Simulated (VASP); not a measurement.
ZrO₂ (fluorite):

```
ZrO2
1.0
    0.00000     2.54500     2.54500
    2.54500     0.00000     2.54500
    2.54500     2.54500     0.00000
Zr O
1 2
Cartesian
  0.00000   0.00000   0.00000
  1.27250   1.27250   1.27250
  3.81750   3.81750   3.81750
```

The highest filled band near X, direction along the valley's axis, from PBE with spin-orbit coupling in VASP (PAW); its two spin partners are averaged. The gap over the points computed is 3.35 eV, and the next band on that side lies 1.49 eV away at the edge.

Settings: 520 eV cut-off, 8×8×8 Γ-centred mesh, Gaussian smearing of 0.050 eV, potentials Zr_sv O.

```csv
distance from the edge in k (1/Å),distance in energy (meV)
0.018,4.5
0.025,8.6
0.035,16.9
0.050,34.3
0.070,66.8
```

Task: Fit E(1 + αE) = ħ²k²/2m* (ħ²/2m0 = 3.810 eV Å²) and predict the row at 0.095 1/Å.

Result: The rows don't resolve α, so a parabola serves: the hole mass is m* = 0.279 m0, and so 123.3 meV. The run gave 121.7 meV, -1.6 meV from the fit.

Left out are points under 3 meV from the edge, since the levels carry 0.1 meV, and points farther than half the way to the next band.

The compound is ZrO2 in the fluorite structure, the high-temperature cubic form, which is unstable at 0 K; the monoclinic form is the stable one. The cell was not relaxed at this level.
